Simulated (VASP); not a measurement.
These are HSE06 screened hybrid, VASP's PBE PAW potentials (set 64) (plane waves; VASP) values and carry that method's errors.

A VASP calculation is set up with these files.

### INCAR
```
AEXX=0.25
ALGO=All
EDIFF=1E-6
ENCUT=520
GGA=PE
HFSCREEN=0.2
ISMEAR=0
ISPIN=2
ISYM=0
LASPH=.True.
LCHARG=.False.
LHFCALC=.True.
LMAXMIX=4
LORBIT=10
LREAL=.False.
LWAVE=.False.
MAGMOM=1
NELM=200
NUPDOWN=1
PREC=Normal
PRECFOCK=Fast
SIGMA=0.01
SYSTEM=Ag atom
```

POSCAR:
```
Ag atom
1
   12.0000000000     0.0000000000     0.0000000000
    0.0000000000    12.5000000000     0.0000000000
    0.0000000000     0.0000000000    13.0000000000
Ag
1
Direct
  0.0000000000   0.0000000000   0.0000000000
```

File KPOINTS:
```
Regular mesh
0
G
  1 1 1
0 0 0
```

POTCAR, in this order: Ag (PBE.64 set). Program: vasp_gam. Read from the step before: WAVECAR.

The resulting files:

OUTCAR:
```
 ion  position               nearest neighbor table
   1  0.000  0.000  0.000-
 Subroutine IBZKPT returns following result:
 Found      1 irreducible k-points:

 Following reciprocal coordinates:
            Coordinates               Weight
  0.000000  0.000000  0.000000      1.000000
 Subroutine IBZKPT_HF returns following result:
   k-points           NKPTS =      1   k-points in BZ     NKDIM =      1   number of bands    NBANDS=     10
   number of dos      NEDOS =    301   number of ions     NIONS =      1
   total plane-waves  NPLWV = 392000
   dimension x,y,z NGX =    70 NGY =   70 NGZ =   80
   dimension x,y,z NGXF=   140 NGYF=  140 NGZF=  160
   ions per type =               1
   PREC   = normal    normal or accurate (medium, high low for compatibility)
   ISTART =      1    job   : 0-new  1-cont  2-samecut
   ICHARG =      0    charge: 1-file 2-atom 10-const
   ISPIN  =      2    spin polarized calculation?
   LNONCOLLINEAR =      F non collinear calculations
   LSORBIT =      F    spin-orbit coupling
   INIWAV =      1    electr: 0-lowe 1-rand  2-diag
   ENCUT  =  520.0 eV  38.22 Ry    6.18 a.u.  22.31 23.24 24.17*2*pi/ulx,y,z
   NELM   =    200;   NELMIN=  2; NELMDL=  0     # of ELM steps
   EDIFF  = 0.1E-05   stopping-criterion for ELM
...
```

### OSZICAR
```
       N       E                     dE             d eps       ncg     rms           ort
SDA:   1    -0.457059756897E+00   -0.45706E+00    0.00000E+00    10   0.148E+00   0.000E+00
CGA:   2    -0.481471306954E+00   -0.24412E-01   -0.24472E-01    10   0.191E-01   0.384E-03
CGA:   3    -0.487881378207E+00   -0.64101E-02   -0.64008E-02    10   0.205E-02   0.739E-04
CGA:   4    -0.488723796621E+00   -0.84242E-03   -0.84235E-03    10   0.406E-03   0.456E-07
CGA:   5    -0.488876973505E+00   -0.15318E-03   -0.15427E-03    10   0.158E-03  -0.750E-05
CGA:   6    -0.488921606884E+00   -0.44633E-04   -0.44539E-04    10   0.536E-04   0.226E-05
CGA:   7    -0.488937637018E+00   -0.16030E-04   -0.16189E-04    10   0.151E-04  -0.329E-05
CGA:   8    -0.488940977714E+00   -0.33407E-05   -0.33449E-05    10   0.154E-05   0.233E-06
CGA:   9    -0.488941475992E+00   -0.49828E-06   -0.49964E-06    10   0.252E-06  -0.209E-07
   1 F= -.48894148E+00 E0= -.48894148E+00  d E =-.978376E-15  mag=     1.0000
```

**OUTCAR**
```
------------------------ aborting loop because EDIFF is reached ----------------------------------------
  volume of cell :     1950.00
      direct lattice vectors                 reciprocal lattice vectors
    12.000000000  0.000000000  0.000000000     0.083333333  0.000000000  0.000000000
     0.000000000 12.500000000  0.000000000     0.000000000  0.080000000  0.000000000
     0.000000000  0.000000000 13.000000000     0.000000000  0.000000000  0.076923077
 POSITION                                       TOTAL-FORCE (eV/Angst)
 -----------------------------------------------------------------------------------
      0.00000      0.00000      0.00000         0.000000     -0.000000     -0.000001
 -----------------------------------------------------------------------------------
    total drift:                                0.000000     -0.000000     -0.000001
  FREE ENERGIE OF THE ION-ELECTRON SYSTEM (eV)
  ---------------------------------------------------
  free  energy   TOTEN  =        -0.4889414760 eV

  energy  without entropy=       -0.4889414760  energy(sigma->0) =       -0.48894148

  exchange ACFDT corr.  =        -0.00000000  see jH, gK, PRB 81, 115126

 total charge

# of ion       s       p       d       tot
------------------------------------------
    1        0.381   0.000   9.392   9.773

 magnetization (x)

# of ion       s       p       d       tot
------------------------------------------
    1        0.381   0.000  -0.021   0.360
```
(Selected blocks of OUTCAR.)

The atom is in its ground configuration, a full 4d shell and one unpaired 5s electron.

The cell is a free atom in a box.
